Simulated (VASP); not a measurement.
These are PBEsol GGA, VASP's PBE PAW potentials (set 64) (plane waves; VASP 6.6.1) values and carry that method's errors.

The input files of a VASP run:

POSCAR:
```
InSb
1
   -0.0000000000     3.2591811140     3.2591811140
    3.2591811140     0.0000000000     3.2591811140
    3.2591811140     3.2591811140     0.0000000000
In Sb
1 1
Direct
  0.0000000000   0.0000000000   0.0000000000
  0.2500000000   0.2500000000   0.2500000000
```

### INCAR
```
# general
SYSTEM   =  InSb
PREC     =  Accurate
ENCUT    =  500
LREAL    =  .FALSE.
LASPH    =  .TRUE.

# electronic loop
EDIFF    =  1E-6
NELM     =  100
ALGO     =  Normal
LMAXMIX  =  4

# smearing
ISMEAR   =  1
SIGMA    =  0.1

# functional
GGA      =  PS

# ions
IBRION   =  2
NSW      =  40
ISIF     =  3
EDIFFG   =  -0.02

# output
LWAVE    =  .FALSE.
LCHARG   =  .FALSE.
```

KPOINTS:
```
Automatic mesh
0
Gamma
10 10 10
0 0 0
```

POTCAR, in this order: In_d Sb (PBE.64 set). Program: vasp_std.

The resulting files:

OUTCAR:
```
 ion  position               nearest neighbor table
   1  0.000  0.000  0.000-   2 2.82   2 2.82   2 2.82   2 2.82
   2  0.250  0.250  0.250-   1 2.82   1 2.82   1 2.82   1 2.82
  LATTYP: Found a face centered cubic cell.
 ALAT       =     6.5183622280
 Subroutine PRICEL returns:
 Original cell was already a primitive cell.
 Subroutine GETGRP returns: Found 24 space group operations
The static configuration has the point symmetry T_d .
The dynamic configuration has the point symmetry T_d .
 Subroutine INISYM returns: Found 24 space group operations
 Subroutine IBZKPT returns following result:
 Found     47 irreducible k-points:

 Following reciprocal coordinates:
            Coordinates               Weight
  0.000000  0.000000  0.000000      1.000000
  0.100000  0.000000  0.000000      8.000000
  0.200000  0.000000  0.000000      8.000000
  0.300000  0.000000  0.000000      8.000000
  0.400000  0.000000  0.000000      8.000000
  0.500000  0.000000  0.000000      4.000000
  0.100000  0.100000  0.000000      6.000000
  0.200000  0.100000  0.000000     24.000000
  0.300000  0.100000  0.000000     24.000000
  0.400000  0.100000  0.000000     24.000000
  0.500000  0.100000  0.000000     24.000000
 -0.400000  0.100000  0.000000     24.000000
 -0.300000  0.100000  0.000000     24.000000
 -0.200000  0.100000  0.000000     24.000000
 -0.100000  0.100000  0.000000     12.000000
  0.200000  0.200000  0.000000      6.000000
  0.300000  0.200000  0.000000     24.000000
  0.400000  0.200000  0.000000     24.000000
  0.500000  0.200000  0.000000     24.000000
 -0.400000  0.200000  0.000000     24.000000
 -0.300000  0.200000  0.000000     24.000000
 -0.200000  0.200000  0.000000     12.000000
  0.300000  0.300000  0.000000      6.000000
  0.400000  0.300000  0.000000     24.000000
  0.500000  0.300000  0.000000     24.000000
 -0.400000  0.300000  0.000000     24.000000
 -0.300000  0.300000  0.000000     12.000000
  0.400000  0.400000  0.000000      6.000000
  0.500000  0.400000  0.000000     24.000000
 -0.400000  0.400000  0.000000     12.000000
  0.500000  0.500000  0.000000      3.000000
  0.300000  0.200000  0.100000     24.000000
  0.400000  0.200000  0.100000     48.000000
  0.500000  0.200000  0.100000     48.000000
 -0.400000  0.200000  0.100000     24.000000
  0.400000  0.300000  0.100000     24.000000
  0.500000  0.300000  0.100000     48.000000
 -0.400000  0.300000  0.100000     48.000000
 -0.300000  0.300000  0.100000     48.000000
 -0.200000  0.300000  0.100000     24.000000
   k-points           NKPTS =     47   k-points in BZ     NKDIM =     47   number of bands    NBANDS=     13
   number of dos      NEDOS =    301   number of ions     NIONS =      2
   total plane-waves  NPLWV =  46656
   dimension x,y,z NGX =    36 NGY =   36 NGZ =   36
   dimension x,y,z NGXF=    72 NGYF=   72 NGZF=   72
   ions per type =               1   1
   PREC   = accura    normal or accurate (medium, high low for compatibility)
   ISTART =      0    job   : 0-new  1-cont  2-samecut
   ICHARG =      2    charge: 1-file 2-atom 10-const
   ISPIN  =      1    spin polarized calculation?
   LNONCOLLINEAR =      F non collinear calculations
   LSORBIT =      F    spin-orbit coupling
   INIWAV =      1    electr: 0-lowe 1-rand  2-diag
   ENCUT  =  500.0 eV  36.75 Ry    6.06 a.u.   8.40  8.40  8.40*2*pi/ulx,y,z
   NELM   =    100;   NELMIN=  2; NELMDL= -5     # of ELM steps
   EDIFF  = 0.1E-05   stopping-criterion for ELM
   LREAL  =      F    real-space projection
   NLSPLINE    = F    spline interpolate recip. space projectors
   LMAXMIX     =    4 max onsite mixed and CHGCAR
...
```

**OSZICAR**
```
       N       E                     dE             d eps       ncg     rms          rms(c)
DAV:   1     0.109620569582E+03    0.10962E+03   -0.79269E+03  1222   0.135E+03
DAV:   2    -0.226619052690E+00   -0.10985E+03   -0.10698E+03  1292   0.303E+02
DAV:   3    -0.763077506342E+01   -0.74042E+01   -0.73352E+01  1607   0.878E+01
DAV:   4    -0.783147725336E+01   -0.20070E+00   -0.20064E+00  1497   0.167E+01
DAV:   5    -0.784094689630E+01   -0.94696E-02   -0.94693E-02  1749   0.289E+00    0.394E+00
DAV:   6    -0.772228066709E+01    0.11867E+00   -0.20583E-01  1679   0.837E+00    0.224E+00
DAV:   7    -0.769995468764E+01    0.22326E-01   -0.74667E-02  1586   0.324E+00    0.618E-01
DAV:   8    -0.769917479026E+01    0.77990E-03   -0.78145E-03  1649   0.122E+00    0.267E-01
DAV:   9    -0.769954535996E+01   -0.37057E-03   -0.71281E-04  1357   0.279E-01    0.697E-02
DAV:  10    -0.769955227532E+01   -0.69154E-05   -0.34447E-05  1632   0.487E-02    0.346E-02
DAV:  11    -0.769957490570E+01   -0.22630E-04   -0.37002E-05  1322   0.540E-02    0.207E-02
DAV:  12    -0.769957536607E+01   -0.46037E-06   -0.82227E-07   994   0.864E-03
   1 F= -.76995754E+01 E0= -.76996634E+01  d E =-.769958E+01
```

OUTCAR:
```
------------------------ aborting loop because EDIFF is reached ----------------------------------------
  FORCE on cell =-STRESS in cart. coord.  units (eV):
  Direction    XX          YY          ZZ          XY          YZ          ZX
  --------------------------------------------------------------------------------------
  Total        0.0139062      0.0139062      0.0139062     -0.0000000      0.0000000     -0.0000000
  in kB        0.3217826      0.3217826      0.3217826     -0.0000000      0.0000000     -0.0000000
  external PRESSURE =       0.3217826 kB  Pullay stress =       0.0000000 kB
  volume of cell :       69.24
      direct lattice vectors                 reciprocal lattice vectors
     0.000000000  3.259181114  3.259181114    -0.153412769  0.153412769  0.153412769
     3.259181114  0.000000000  3.259181114     0.153412769 -0.153412769  0.153412769
     3.259181114  3.259181114  0.000000000     0.153412769  0.153412769 -0.153412769
  FREE ENERGIE OF THE ION-ELECTRON SYSTEM (eV)
  ---------------------------------------------------
  free  energy   TOTEN  =        -7.6995753661 eV

  energy  without entropy=       -7.6998393907  energy(sigma->0) =       -7.69966337

 reached required accuracy - stopping structural energy minimisation
```
(Selected blocks of OUTCAR.)

OUTCAR:
```
 val. band max:        4.6349951319   @ k =   0.1000   0.0000   0.0000

 cond. band min:       4.7720247602   @ k =   0.0000   0.0000   0.0000


 Fermi energy:         4.7540537682

 k-point     1 :       0.0000    0.0000    0.0000
  band No.  band energies     occupation
      1      -9.7304      2.00000
      2      -9.7304      2.00000
      3      -9.7304      2.00000
      4      -9.6488      2.00000
      5      -9.6488      2.00000
      6      -5.8627      2.00000
      7       4.4083      2.00001
      8       4.7720      0.70121
      9       4.7720      0.70121
     10       4.7720      0.70121
     11       7.7054      0.00000
     12       7.7054      0.00000
     13       7.7054      0.00000

 k-point     2 :       0.1000    0.0000    0.0000
  band No.  band energies     occupation
      1      -9.7348      2.00000
      2      -9.7283      2.00000
      3      -9.7283      2.00000
      4      -9.6489      2.00000
      5      -9.6489      2.00000
      6      -5.7736      2.00000
      7       3.2220      2.00000
      8       4.6350      2.07054
      9       4.6350      2.07054
     10       5.5131     -0.00000
     11       7.8908      0.00000
     12       7.8963      0.00000
     13       7.8963      0.00000

 k-point     3 :       0.2000    0.0000    0.0000
  band No.  band energies     occupation
      1      -9.7464      2.00000
      2      -9.7233      2.00000
      3      -9.7233      2.00000
      4      -9.6491      2.00000
      5      -9.6491      2.00000
      6      -5.5168      2.00000
      7       1.8152      2.00000
      8       4.3399      2.00000
      9       4.3399      2.00000
     10       5.6314     -0.00000
     11       8.2770      0.00000
     12       8.2770      0.00000
     13       8.7605      0.00000

 k-point     4 :       0.3000    0.0000    0.0000
  band No.  band energies     occupation
      1      -9.7604      2.00000
      2      -9.7177      2.00000
      3      -9.7177      2.00000
...
```

Unless said otherwise, spin-orbit coupling is left out, though it shifts the bands of the heavy elements here.

The printed band edges don't mark a real gap. The threefold level at Γ (4.7720 eV) is only partly filled, so valence and conduction bands touch there, and the single s-like level lies below it (4.4083 eV). PBEsol thus makes InSb a zero-gap semimetal with inverted bands, whereas the real crystal is a narrow-gap semiconductor.

The structure was generated: InSb was put into the zinc blende type (F-43m), its known phase at ambient pressure. It was relaxed first.
